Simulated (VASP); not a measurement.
Computed with HSE06 screened hybrid, VASP's PBE PAW potentials (set 64) (plane waves; VASP 6.6.1).

The input files of a VASP run:

KPOINTS:
```
Automatic mesh
0
Gamma
1 1 1
0 0 0
```

**INCAR**
```
AEXX=0.25
ALGO=Normal
EDIFF=1E-5
ENCUT=400
GGA=PE
HFSCREEN=0.2
ISIF=0
ISMEAR=0
ISPIN=2
ISYM=0
LASPH=.TRUE.
LCHARG=.FALSE.
LHFCALC=.TRUE.
LMAXMIX=4
LORBIT=10
LREAL=Auto
LWAVE=.FALSE.
MAGMOM=64*0.0156
NELECT=255.0
NELM=50
NELMIN=4
NUPDOWN=1
PREC=Normal
PRECFOCK=Fast
SIGMA=0.05
SYSTEM=Ga32As31Se
```

File POSCAR:
```
Ga32As31Se
11.522210
  1.0000000366   0.0000000000   0.0000000000
  0.0000000000   1.0000000366   0.0000000000
  0.0000000000   0.0000000000   1.0000000366
Ga As Se
32 31 1
direct
  0.4993006338   0.9995051125   0.9999949362
  0.7498478883   0.2499344994   0.9992295947
  0.7499683427   0.9988652345   0.2502394112
  0.0000940295   0.9998616092   0.0000272929
  0.2497097968   0.2493140698   0.0000057777
  0.4999587710   0.4997312460   0.9992882936
  0.7506694197   0.7503576970   0.9998758266
  0.2493624072   0.9992849140   0.2493749247
  0.4945553570   0.2443968252   0.2451351860
  0.7552391575   0.5051826820   0.2448777435
  0.5000751001   0.9987593469   0.5003523193
  0.7554885527   0.2446803147   0.5060538082
  0.7507023615   0.9992831246   0.7508846936
  0.0003904646   0.5006643468   0.9999317002
  0.2498873600   0.7500280032   0.0000465560
  0.0010707190   0.2499338588   0.2502668530
  0.2489659237   0.4998687115   0.2502201205
  0.4999994908   0.7509284109   0.2503621203
  0.0004776264   0.9993159063   0.5008035331
  0.2488273490   0.2498947177   0.5002776007
  0.4944318899   0.5052513293   0.5060647987
  0.7499814043   0.7511215577   0.5001216134
  0.2498962790   0.9998119524   0.7502979542
  0.5000462092   0.2497562772   0.7514193463
  0.7499722474   0.5000050485   0.7513678409
  0.0004968405   0.7503694504   0.2494223566
  0.0010975684   0.5000264966   0.5001154214
  0.2495368625   0.7503953167   0.5007683833
  0.0006148322   0.2493305029   0.7509778559
  0.2493212443   0.5006265821   0.7509140140
  0.4993123340   0.7505043131   0.7509997312
  0.0001087187   0.7500914848   0.7502221540
  0.6258524729   0.1244693145   0.1247235296
  0.8754475781   0.3740415628   0.1246427258
  0.8754749903   0.1244696242   0.3743294485
  0.1249169710   0.1248457677   0.1249402501
  0.3746130956   0.3757337056   0.1248088547
  0.6240709456   0.6254150974   0.1246220567
  0.8751487655   0.8750593743   0.1249612455
  0.3743405905   0.1242108247   0.3761302036
  0.8754875287   0.6254606920   0.3758885287
  0.6242038670   0.1242914766   0.6258366734
  0.8757749731   0.3760164828   0.6258964807
  0.8750676059   0.1248570593   0.8752566021
  0.1251392633   0.6250838857   0.1249720481
  0.3748689468   0.8747918280   0.1250010307
  0.1250469426   0.3749674611   0.3750585444
  0.3745228976   0.6253505285   0.3743477095
  0.6249749737   0.8749777088   0.3750731978
  0.1249513222   0.1247932662   0.6252852404
  0.3742458997   0.3739250245   0.6259975212
  0.6258780469   0.6256398339   0.6258030434
  0.8751180699   0.8748799848   0.6252199251
  0.3748400041   0.1247636850   0.8751867048
  0.6249743151   0.3749429507   0.8751571263
  0.8751818876   0.6251722682   0.8751039186
  0.1249736824   0.8748735020   0.3750157892
  0.1249732549   0.6251552470   0.6252161148
  0.3748813759   0.8749333172   0.6252946131
  0.1250303012   0.3749913157   0.8754397599
  0.3748644376   0.6250031145   0.8753080031
  0.6249926708   0.8749838567   0.8753662220
  0.1249910404   0.8749637976   0.8750652591
  0.6249591015   0.3750044992   0.3753938667
```

POTCAR, in this order: Ga As Se (PBE.64 set). Program: vasp_gam. Read from the step before: WAVECAR.

Q: What will the output report for the largest plane-wave count, FFT grid (NGX, NGY, NGZ)?

A: 
```
Item                                           Value
--------------------------------------  ------------
largest plane-wave count                       13913
FFT grid (NGX, NGY, NGZ)                56 × 56 × 56
```

The cell is a supercell with a defect, built from GaAs (zinc blende): Se_As, charge +2. The cell's shape comes from a PBE relaxation.
